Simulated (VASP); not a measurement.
# NbB2 (P6/mmm) in VASP: a series of runs, part 3 of 3

VASP 6.6.1. Earlier steps stand in the parts before.

## Step 6: Single point, PBEsol

This run uses another cell than the first one, of 9.10 Å³/atom.

File INCAR:

```
PREC = Accurate ; ENCUT = 500
EDIFF = 1E-6 ; ISMEAR = 1
SIGMA = 0.1 ; LREAL = F
LASPH = T ; NELM = 120
ALGO = Normal ; ISIF = 2
LWAVE = F ; LCHARG = F
GGA = PS ; NBANDS = 16
GGA_COMPAT = F
```

File KPOINTS:

```
Automatic mesh
0
Gamma
  7 7 4
```

File POSCAR:

```
NbB2
1.0
    3.0855584095      0.0000000000      0.0000000000
   -1.5427792047      2.6721719675      0.0000000000
    0.0000000000      0.0000000000      3.3107593394
Nb B
1 2
Direct
    0.0000000000      0.0000000000      0.0000000000
    0.3333333333      0.6666666667      0.4999918144
    0.6666666667      0.3333333333      0.5000081856
```

Potentials or basis: VASP PAW PBE potentials, release 64 (Nb_sv, B).

Command:

```console
$ cat potpaw_PBE.64/Nb_sv/POTCAR potpaw_PBE.64/B/POTCAR > POTCAR
$ mpirun -np 1 vasp_std > vasp.out
```

OUTCAR:

```text
PREC = Accurate
   ENCUT = 500
   EDIFF = 1E-6
   ISMEAR = 1
   LREAL = F
   LASPH = T
   NELM = 120
   ISIF = 2
   GGA = PS

 ion  position               nearest neighbor table
   1  0.000  0.000  0.000-   2 2.43   3 2.43   2 2.43   3 2.43   3 2.43   2 2.43   3 2.43   2 2.43
                             2 2.43   3 2.43   3 2.43   2 2.43
   2  0.333  0.667  0.500-   3 1.78   3 1.78   3 1.78   1 2.43   1 2.43   1 2.43   1 2.43   1 2.43
                             1 2.43
   3  0.667  0.333  0.500-   2 1.78   2 1.78   2 1.78   1 2.43   1 2.43   1 2.43   1 2.43   1 2.43
                             1 2.43

  LATTYP: Found a hexagonal cell.
 ALAT       =     3.0855584095
 C/A-ratio  =     1.0729854697

  Lattice vectors:

 A1 = (   3.0855584095,   0.0000000000,   0.0000000000)
 A2 = (  -1.5427792047,   2.6721719675,   0.0000000000)
 A3 = (   0.0000000000,   0.0000000000,   3.3107593394)

Analysis of symmetry for initial positions (statically):
=====================================================================
 Subroutine PRICEL returns:
 Original cell was already a primitive cell.

 Routine SETGRP: Setting up the symmetry group for a
 hexagonal supercell.

 Subroutine GETGRP returns: Found 12 space group operations
 (whereof 12 operations were pure point group operations)
 out of a pool of 24 trial point group operations.

The static configuration has the point symmetry D_3d.

Analysis of symmetry for dynamics (positions and initial velocities):
=====================================================================
 Subroutine PRICEL returns:
 Original cell was already a primitive cell.

 Routine SETGRP: Setting up the symmetry group for a
 hexagonal supercell.

 Subroutine GETGRP returns: Found 12 space group operations
 (whereof 12 operations were pure point group operations)
 out of a pool of 24 trial point group operations.

The dynamic configuration has the point symmetry D_3d.

 Subroutine INISYM returns: Found 12 space group operations
 (whereof 12 operations are pure point group operations),
 and found     1 'primitive' translations

----------------------------------------------------------------------------------------

                                     Primitive cell

  volume of cell :      27.2977

  direct lattice vectors                    reciprocal lattice vectors
     3.085558409  0.000000000  0.000000000     0.324090446  0.187113706  0.000000000
    -1.542779205  2.672171968  0.000000000     0.000000000  0.374227412  0.000000000
     0.000000000  0.000000000  3.310759339     0.000000000  0.000000000  0.302045512

  length of vectors
     3.085558409  3.085558409  3.310759339     0.374227412  0.374227412  0.302045512

  position of ions in fractional coordinates (direct lattice)
     0.000000000  0.000000000  0.000000000
     0.333333333  0.666666667  0.499991814
     0.666666667  0.333333333  0.500008186

  ion indices of the primitive-cell ions
   primitive index   ion index
                 1           1
                 2           2
                 3           3

----------------------------------------------------------------------------------------
[... 24 lines left out ...]

 Following reciprocal coordinates:
            Coordinates               Weight
  0.000000  0.000000  0.000000      1.000000
  0.142857  0.000000  0.000000      6.000000
  0.285714  0.000000  0.000000      6.000000
  0.428571  0.000000  0.000000      6.000000
  0.142857  0.142857  0.000000      6.000000
  0.285714  0.142857  0.000000     12.000000
[... 16 lines left out ...]
  0.285714  0.000000  0.500000      6.000000
  0.428571  0.000000  0.500000      6.000000
 [... further k-points ...]
   k-points           NKPTS =     28   k-points in BZ     NKDIM =     28   number of bands    NBANDS=     16
   number of dos      NEDOS =    301   number of ions     NIONS =      3
   total plane-waves  NPLWV =  13824
   dimension x,y,z NGX =    24 NGY =   24 NGZ =   24
   dimension x,y,z NGXF=    48 NGYF=   48 NGZF=   48
   ions per type =               1   2
   NGX,Y,Z   is equivalent  to a cutoff of  12.93, 12.93, 12.05 a.u.
   NGXF,Y,Z  is equivalent  to a cutoff of  25.86, 25.86, 24.10 a.u.
 SYSTEM =  unknown system
   PREC   = accura    normal or accurate (medium, high low for compatibility)
   ISTART =      0    job   : 0-new  1-cont  2-samecut
   ICHARG =      2    charge: 1-file 2-atom 10-const
   ISPIN  =      1    spin polarized calculation?
   LNONCOLLINEAR =      F non collinear calculations
   LSORBIT =      F    spin-orbit coupling
   LASPH  =      T    aspherical Exc in radial PAW
   ENCUT  =  500.0 eV  36.75 Ry    6.06 a.u.   5.63  5.63  6.04*2*pi/ulx,y,z
   NELM   =    120;   NELMIN=  2; NELMDL= -5     # of ELM steps
   EDIFF  = 0.1E-05   stopping-criterion for ELM
   LREAL  =      F    real-space projection
   EDIFFG = 0.1E-04   stopping-criterion for IOM
   NSW    =      0    number of steps for IOM
   IBRION =     -1    ionic relax: 0-MD 1-quasi-New 2-CG
   NFREE  =      0    steps in history (QN), initial steepest desc. (CG)
   ISIF   =      2    stress and relaxation
   ISYM   =      2    0-nonsym 1-usesym 2-fastsym
   POTIM  = 0.5000    time-step for ionic-motion
   TEBEG  =    0.0;   TEEND  =   0.0 temperature during run
   PSTRESS=    0.0 pullay stress
   NELECT =      19.0000    total number of electrons
   NUPDOWN=      -1.0000    fix difference up-down
   EMIN   =  10.00;   EMAX   =-10.00  energy-range for DOS
   EFERMI =   0.00;   METHOD = LEGACY
   ISMEAR =     1;   SIGMA  =   0.10  broadening in eV -4-tet -1-fermi 0-gaus
   EFERMI_NEDOS =   21; number of points for ismear=-14 and -15
   IALGO  =     38    algorithm
   IMIX   =      4    mixing-type and parameters
     AMIX     =   0.40;   BMIX     =  1.00
     AMIX_MAG =   1.60;   BMIX_MAG =  1.00
  volume/ion in A,a.u.               =       9.10        61.40
  Fermi-wavevector in a.u.,A,eV,Ry     =   1.450833  2.741677 28.639127  2.104916
  Thomas-Fermi vector in A             =   2.568400
   LORBIT       =      0    0 simple, 1 ext, 2 COOP (PROOUT), +10 PAW based schemes
   GGA     = PS    functional components
   LHFCALC =     F    Hartree Fock is set to
   AEXX    =    0.0000 exact exchange contribution
   IVDW    =     0    specifies the selected vdW correction
   LEPSILON=     F    determine dielectric tensor
   LRPA    =     F    only Hartree local field effects (RPA)
 non-spin polarized calculation
 Methfessel and Paxton  Order N= 1 SIGMA  =   0.10
  energy-cutoff  :      500.00
  volume of cell :       27.30
 maximum number of plane-waves:       721
 NGX is ok and might be reduce to    24
   NGX = 11   NGY = 11   NGZ = 13

 number of electron      19.0000001 magnetization

 Free energy of the ion-electron system (eV)
  ---------------------------------------------------
  ext. energy  EPLUGINS =         0.00000000
  ---------------------------------------------------
  free energy    TOTEN  =       -27.40488613 eV

  energy without entropy =      -27.40294102  energy(sigma->0) =      -27.40423776

 E-fermi :  12.5553     XC(G=0): -13.2381

 val. band max:       12.5199769523   @ k =   0.0000   0.1429   0.2500
 cond. band min:      12.7814627636   @ k =   0.2857   0.0000   0.2500
 fundamental gap:      0.2614858113
 Fermi energy:        12.5553391518

 k-point     1 :       0.0000    0.0000    0.0000
  band No.  band energies     occupation
      1     -43.0236      2.00000
      2     -19.2416      2.00000
      3     -18.7680      2.00000
      4     -18.7680      2.00000
      5      -1.7348      2.00000
      6       8.2588      2.00000
[... 433 lines left out ...]
      3     -19.4383      2.00000
      4     -18.9003      2.00000
      5       1.1689      2.00000
      6       4.6259      2.00000
[... 8 lines left out ...]
     15      19.4099      0.00000
     16      23.5170      0.00000

 [... further k-points ...]

------------------------ aborting loop because EDIFF is reached ----------------------------------------

  FORCE on cell =-STRESS in cart. coord.  units (eV):
  Direction    XX          YY          ZZ          XY          YZ          ZX
  --------------------------------------------------------------------------------------
  -------------------------------------------------------------------------------------
  Total       -0.0091378     -0.0091378     -0.0560524     -0.0000000     -0.0000000      0.0000000
  in kB       -0.5363232     -0.5363232     -3.2898697     -0.0000000     -0.0000000      0.0000000
  external PRESSURE =      -1.4541721 kB  Pullay stress =       0.0000000 kB

 VOLUME and BASIS-vectors are now :
 -----------------------------------------------------------------------------
  energy-cutoff  :      500.00
  volume of cell :       27.30
      direct lattice vectors                 reciprocal lattice vectors
     3.085558409  0.000000000  0.000000000     0.324090446  0.187113706  0.000000000
    -1.542779205  2.672171968  0.000000000     0.000000000  0.374227412  0.000000000
     0.000000000  0.000000000  3.310759339     0.000000000  0.000000000  0.302045512

 POSITION                                       TOTAL-FORCE (eV/Angst)
 -----------------------------------------------------------------------------------
      0.00000      0.00000      0.00000        -0.000000      0.000000      0.000000
     -0.00000      1.78145      1.65535         0.000000     -0.000000      0.000275
      1.54278      0.89072      1.65541         0.000000      0.000000     -0.000275
 -----------------------------------------------------------------------------------
    total drift:                               -0.000000      0.000000     -0.000000

  FREE ENERGIE OF THE ION-ELECTRON SYSTEM (eV)
  ---------------------------------------------------
  free  energy   TOTEN  =       -27.4048861283 eV

  energy  without entropy=      -27.4029410231  energy(sigma->0) =      -27.40423776
```

It took 19 s on 1 thread of Intel Xeon 8259CL, shared host; peak memory 0.14 GiB.

What came out:

| Quantity | Value |
| --- | --- |
| Free energy | -27.4049 eV |
| Pressure | -0.1 GPa |
| Band gap on the k mesh | zero (an odd number of electrons rules out a gap without spin polarisation) |

Stress tensor (GPa, compression positive):
```
-0.05  0.00  0.00
 0.00 -0.05  0.00
 0.00  0.00 -0.33
```

Caveat: the k points lie up to 0.47 Å⁻¹ apart, too coarse for converged energies and pressures of a metal; the PAW data sets were made with another functional, which shifts forces and pressure a little.

## Step 7: Summary

```tsv
cell	k mesh	gap on the mesh (eV)	pressure (GPa)
a = 3.114, b = 3.114, c = 3.299 Å, angles 90.0, 90.0, 120.0°, 3 atoms	6 × 6 × 5	none	-4.3
a = 3.099, b = 3.099, c = 3.283 Å, angles 90.0, 90.0, 120.0°, 3 atoms	7 × 7 × 5	none	-0.2
a = 3.083, b = 3.083, c = 3.266 Å, angles 90.0, 90.0, 120.0°, 3 atoms	7 × 7 × 5	none	4.5
a = 3.101, b = 3.101, c = 3.327 Å, angles 90.0, 90.0, 120.0°, 3 atoms	6 × 6 × 5	none	-4.0
a = 3.086, b = 3.086, c = 3.311 Å, angles 90.0, 90.0, 120.0°, 3 atoms	7 × 7 × 4	none	-0.1
```

Alike in all rows: task single point; level PBEsol; potentials or basis VASP PAW PBE potentials, release 64 (Nb_sv, B); no spin polarisation; cutoff (eV) 500; smearing methfessel-paxton 0.1 eV.

Caveats: all runs use coarse meshes; the PAW data sets were made with another functional, which shifts forces and pressure a little.

Total energies depend on the potentials used, so only differences within one code and one set of settings carry meaning.
